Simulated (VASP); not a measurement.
# Tl3Sn (Pm-3m) in VASP: single point with PBE

Aim: the single point of Tl3Sn with PBE.

Everything below comes from runs of VASP 6.6.1. Logs are shortened: lines on timing, memory, paths and dates and some standing lists are left out, and cuts for length are marked.

## (1) The cell of the first run

Symmetry: Pm-3m, No. 221, cubic system. The conventional cell has a = 4.966 Å, b = 4.966 Å, c = 4.966 Å, α = 90.00°, β = 90.00°, γ = 90.00°. Sn (site symmetry m-3m) has 12 Tl at 3.51 Å within 4.6 Å. Tl (site symmetry 4/mmm) has 4 Sn at 3.51 Å and 8 Tl at 3.51 Å within 4.6 Å.

## (2) Single point, PBE

Contents of INCAR:

```
PREC = Accurate ; ENCUT = 500
EDIFF = 1E-6 ; ISMEAR = -1
SIGMA = 0.1 ; LREAL = False
LASPH = True ; NELM = 120
ALGO = Normal ; ISIF = 2
LWAVE = False ; LCHARG = False
GGA = PE ; NBANDS = 34
GGA_COMPAT = False
```

Contents of KPOINTS:

```
regular mesh
0
Gamma
  7 7 7
```

Contents of POSCAR:

```
Tl3Sn
1.0
    4.9658530000      0.0000000000      0.0000000000
    0.0000000000      4.9658530000      0.0000000000
    0.0000000000      0.0000000000      4.9658530000
Sn Tl
1 3
Direct
    0.0000000000      0.0000000000      0.0000000000
    0.0000000000      0.5000000000      0.5000000000
    0.5000000000      0.0000000000      0.5000000000
    0.5000000000      0.5000000000      0.0000000000
```

Potentials or basis: VASP PAW PBE potentials, release 64 (Sn_d, Tl_d).

Run with:

```bash
cat potpaw_PBE.64/Sn_d/POTCAR potpaw_PBE.64/Tl_d/POTCAR > POTCAR
mpirun -np 1 vasp_std > vasp.out
```

OUTCAR:

```text
PREC = Accurate
   ENCUT = 500
   EDIFF = 1E-6
   ISMEAR = -1
   LREAL = False
   LASPH = True
   NELM = 120
   ISIF = 2
   GGA = PE

 ion  position               nearest neighbor table
   1  0.000  0.000  0.000-   2 3.51   3 3.51   4 3.51   2 3.51   3 3.51   2 3.51   4 3.51   2 3.51
                             3 3.51   4 3.51   3 3.51   4 3.51
   2  0.000  0.500  0.500-   1 3.51   3 3.51   4 3.51   1 3.51   4 3.51   1 3.51   3 3.51   1 3.51
                             3 3.51   4 3.51   4 3.51   3 3.51
   3  0.500  0.000  0.500-   1 3.51   2 3.51   4 3.51   1 3.51   4 3.51   2 3.51   4 3.51   4 3.51
                             1 3.51   2 3.51   1 3.51   2 3.51
   4  0.500  0.500  0.000-   1 3.51   2 3.51   3 3.51   2 3.51   3 3.51   1 3.51   3 3.51   3 3.51
                             1 3.51   2 3.51   2 3.51   1 3.51

  LATTYP: Found a simple cubic cell.
 ALAT       =     4.9658530000

  Lattice vectors:

 A1 = (   4.9658530000,   0.0000000000,   0.0000000000)
 A2 = (   0.0000000000,   4.9658530000,   0.0000000000)
 A3 = (   0.0000000000,   0.0000000000,   4.9658530000)

Analysis of symmetry for initial positions (statically):
=====================================================================
 Subroutine PRICEL returns:
 Original cell was already a primitive cell.

 Routine SETGRP: Setting up the symmetry group for a
 simple cubic supercell.

 Subroutine GETGRP returns: Found 48 space group operations
 (whereof 48 operations were pure point group operations)
 out of a pool of 48 trial point group operations.

The static configuration has the point symmetry O_h .

Analysis of symmetry for dynamics (positions and initial velocities):
=====================================================================
 Subroutine PRICEL returns:
 Original cell was already a primitive cell.

 Routine SETGRP: Setting up the symmetry group for a
 simple cubic supercell.

 Subroutine GETGRP returns: Found 48 space group operations
 (whereof 48 operations were pure point group operations)
 out of a pool of 48 trial point group operations.

The dynamic configuration has the point symmetry O_h .

 Subroutine INISYM returns: Found 48 space group operations
 (whereof 48 operations are pure point group operations),
 and found     1 'primitive' translations

----------------------------------------------------------------------------------------

                                     Primitive cell

  volume of cell :     122.4564

  direct lattice vectors                    reciprocal lattice vectors
     4.965853000  0.000000000  0.000000000     0.201375272  0.000000000  0.000000000
     0.000000000  4.965853000  0.000000000     0.000000000  0.201375272  0.000000000
     0.000000000  0.000000000  4.965853000     0.000000000  0.000000000  0.201375272

  length of vectors
     4.965853000  4.965853000  4.965853000     0.201375272  0.201375272  0.201375272

  position of ions in fractional coordinates (direct lattice)
     0.000000000  0.000000000  0.000000000
     0.000000000  0.500000000  0.500000000
     0.500000000  0.000000000  0.500000000
     0.500000000  0.500000000  0.000000000

  ion indices of the primitive-cell ions
   primitive index   ion index
                 1           1
                 2           2
                 3           3
                 4           4

----------------------------------------------------------------------------------------

 KPOINTS: regular mesh

Automatic generation of k-mesh.
 Grid dimensions read from file:
 generate k-points for:    7    7    7

 Generating k-lattice:

  Cartesian coordinates                     Fractional coordinates (reciprocal lattice)
     0.028767896  0.000000000  0.000000000     0.142857143  0.000000000  0.000000000
     0.000000000  0.028767896  0.000000000     0.000000000  0.142857143  0.000000000
     0.000000000  0.000000000  0.028767896     0.000000000  0.000000000  0.142857143

  Length of vectors
     0.028767896  0.028767896  0.028767896

  Shift w.r.t. Gamma in fractional coordinates (k-lattice)
     0.000000000  0.000000000  0.000000000

 Subroutine IBZKPT returns following result:
 ===========================================

 Found     20 irreducible k-points:

 Following reciprocal coordinates:
            Coordinates               Weight
  0.000000  0.000000  0.000000      1.000000
  0.142857  0.000000  0.000000      6.000000
  0.285714  0.000000  0.000000      6.000000
  0.428571  0.000000  0.000000      6.000000
  0.142857  0.142857  0.000000     12.000000
  0.285714  0.142857  0.000000     24.000000
[... 12 lines left out ...]
  0.428571  0.428571  0.285714     24.000000
  0.428571  0.428571  0.428571      8.000000
   k-points           NKPTS =     20   k-points in BZ     NKDIM =     20   number of bands    NBANDS=     34
   number of dos      NEDOS =    301   number of ions     NIONS =      4
   total plane-waves  NPLWV =  46656
   dimension x,y,z NGX =    36 NGY =   36 NGZ =   36
   dimension x,y,z NGXF=    72 NGYF=   72 NGZF=   72
   ions per type =               1   3
   NGX,Y,Z   is equivalent  to a cutoff of  12.05, 12.05, 12.05 a.u.
   NGXF,Y,Z  is equivalent  to a cutoff of  24.10, 24.10, 24.10 a.u.
 SYSTEM =  unknown system
   PREC   = accura    normal or accurate (medium, high low for compatibility)
   ISTART =      0    job   : 0-new  1-cont  2-samecut
   ICHARG =      2    charge: 1-file 2-atom 10-const
   ISPIN  =      1    spin polarized calculation?
   LNONCOLLINEAR =      F non collinear calculations
   LSORBIT =      F    spin-orbit coupling
   LASPH  =      T    aspherical Exc in radial PAW
   ENCUT  =  500.0 eV  36.75 Ry    6.06 a.u.   9.05  9.05  9.05*2*pi/ulx,y,z
   NELM   =    120;   NELMIN=  2; NELMDL= -5     # of ELM steps
   EDIFF  = 0.1E-05   stopping-criterion for ELM
   LREAL  =      F    real-space projection
   EDIFFG = 0.1E-04   stopping-criterion for IOM
   NSW    =      0    number of steps for IOM
   IBRION =     -1    ionic relax: 0-MD 1-quasi-New 2-CG
   NFREE  =      0    steps in history (QN), initial steepest desc. (CG)
   ISIF   =      2    stress and relaxation
   ISYM   =      2    0-nonsym 1-usesym 2-fastsym
   POTIM  = 0.5000    time-step for ionic-motion
   TEBEG  =    0.0;   TEEND  =   0.0 temperature during run
   PSTRESS=    0.0 pullay stress
   NELECT =      53.0000    total number of electrons
   NUPDOWN=      -1.0000    fix difference up-down
   EMIN   =  10.00;   EMAX   =-10.00  energy-range for DOS
   EFERMI =   0.00;   METHOD = LEGACY
   ISMEAR =    -1;   SIGMA  =   0.10  broadening in eV -4-tet -1-fermi 0-gaus
   EFERMI_NEDOS =   21; number of points for ismear=-14 and -15
   IALGO  =     38    algorithm
   IMIX   =      4    mixing-type and parameters
     AMIX     =   0.40;   BMIX     =  1.00
     AMIX_MAG =   1.60;   BMIX_MAG =  1.00
  volume/ion in A,a.u.               =      30.61       206.59
  Fermi-wavevector in a.u.,A,eV,Ry     =   1.238339  2.340122 20.864314  1.533484
  Thomas-Fermi vector in A             =   2.372869
   LORBIT       =      0    0 simple, 1 ext, 2 COOP (PROOUT), +10 PAW based schemes
   GGA     = PE    functional components
   LHFCALC =     F    Hartree Fock is set to
   AEXX    =    0.0000 exact exchange contribution
   IVDW    =     0    specifies the selected vdW correction
   LEPSILON=     F    determine dielectric tensor
   LRPA    =     F    only Hartree local field effects (RPA)
 non-spin polarized calculation
  energy-cutoff  :      500.00
  volume of cell :      122.46
 maximum number of plane-waves:      3126
   NGX = 19   NGY = 19   NGZ = 19

 number of electron      52.9999963 magnetization

 Free energy of the ion-electron system (eV)
  ---------------------------------------------------
  ext. energy  EPLUGINS =         0.00000000
  ---------------------------------------------------
  free energy    TOTEN  =       -10.43969752 eV

  energy without entropy =      -10.37975464  energy(sigma->0) =      -10.40972608

 E-fermi :   6.0161     XC(G=0):  -9.8456

 val. band max:        5.9972412608   @ k =   0.4286   0.1429   0.0000
 cond. band min:       6.1697283653   @ k =   0.4286   0.2857   0.2857
 fundamental gap:      0.1724871045
 Fermi energy:         6.0161022541

 k-point     1 :       0.0000    0.0000    0.0000
  band No.  band energies     occupation
      1     -15.3515      2.00000
      2     -15.3515      2.00000
      3     -15.3515      2.00000
      4     -15.3514      2.00000
      5     -15.3514      2.00000
      6      -5.6525      2.00000
[... 26 lines left out ...]
     33       9.9997      0.00000
     34      12.5475      0.00000

 k-point     2 :       0.1429    0.0000    0.0000
  band No.  band energies     occupation
      1     -15.3514      2.00000
      2     -15.3514      2.00000
      3     -15.3514      2.00000
      4     -15.3513      2.00000
      5     -15.3509      2.00000
      6      -5.6274      2.00000
[... 26 lines left out ...]
     33       9.8729      0.00000
     34      12.7781      0.00000

 k-point     3 :       0.2857    0.0000    0.0000
  band No.  band energies     occupation
      1     -15.3514      2.00000
      2     -15.3514      2.00000
      3     -15.3514      2.00000
      4     -15.3511      2.00000
      5     -15.3497      2.00000
      6      -5.5955      2.00000
[... 26 lines left out ...]
     33      10.2124      0.00000
     34      12.9363      0.00000
[... 556 lines left out ...]
 k-point    19 :       0.4286    0.4286    0.2857
  band No.  band energies     occupation
      1     -15.3527      2.00000
      2     -15.3522      2.00000
      3     -15.3522      2.00000
      4     -15.3483      2.00000
      5     -15.3475      2.00000
      6      -5.5262      2.00000
[... 26 lines left out ...]
     33      12.4926      0.00000
     34      12.6545      0.00000

 k-point    20 :       0.4286    0.4286    0.4286
  band No.  band energies     occupation
      1     -15.3527      2.00000
      2     -15.3527      2.00000
      3     -15.3527      2.00000
      4     -15.3475      2.00000
      5     -15.3475      2.00000
      6      -5.5671      2.00000
[... 26 lines left out ...]
     33      12.9994      0.00000
     34      13.5134      0.00000

------------------------ aborting loop because EDIFF is reached ----------------------------------------

  FORCE on cell =-STRESS in cart. coord.  units (eV):
  Direction    XX          YY          ZZ          XY          YZ          ZX
  --------------------------------------------------------------------------------------
  -------------------------------------------------------------------------------------
  Total       -0.3155935     -0.3155935     -0.3155935      0.0000000      0.0000000      0.0000000
  in kB       -4.1291156     -4.1291156     -4.1291156      0.0000000      0.0000000      0.0000000
  external PRESSURE =      -4.1291156 kB  Pullay stress =       0.0000000 kB

 VOLUME and BASIS-vectors are now :
 -----------------------------------------------------------------------------
  energy-cutoff  :      500.00
  volume of cell :      122.46
      direct lattice vectors                 reciprocal lattice vectors
     4.965853000  0.000000000  0.000000000     0.201375272  0.000000000  0.000000000
     0.000000000  4.965853000  0.000000000     0.000000000  0.201375272  0.000000000
     0.000000000  0.000000000  4.965853000     0.000000000  0.000000000  0.201375272

 POSITION                                       TOTAL-FORCE (eV/Angst)
 -----------------------------------------------------------------------------------
      0.00000      0.00000      0.00000         0.000000      0.000000      0.000000
      0.00000      2.48293      2.48293         0.000000      0.000000      0.000000
      2.48293      0.00000      2.48293         0.000000      0.000000      0.000000
      2.48293      2.48293      0.00000         0.000000      0.000000      0.000000
 -----------------------------------------------------------------------------------
    total drift:                                0.000000      0.000000      0.000000

  FREE ENERGIE OF THE ION-ELECTRON SYSTEM (eV)
  ---------------------------------------------------
  free  energy   TOTEN  =       -10.4396975217 eV

  energy  without entropy=      -10.3797546432  energy(sigma->0) =      -10.40972608
```

It used 56 s of CPU time on 1 thread of Intel Xeon 8481C, with other jobs on the host.

What came out:

```yaml
Free_energy: -10.4397 eV
Pressure: -0.4 GPa
Band_gap_on_the_k_mesh: zero (an odd number of electrons rules out a gap without spin polarisation)
```

Caveat: spin-orbit coupling is left out, which moves the levels of the heavy elements.

The gap in the log of VASP goes by the Fermi energy; the results here count the filled bands.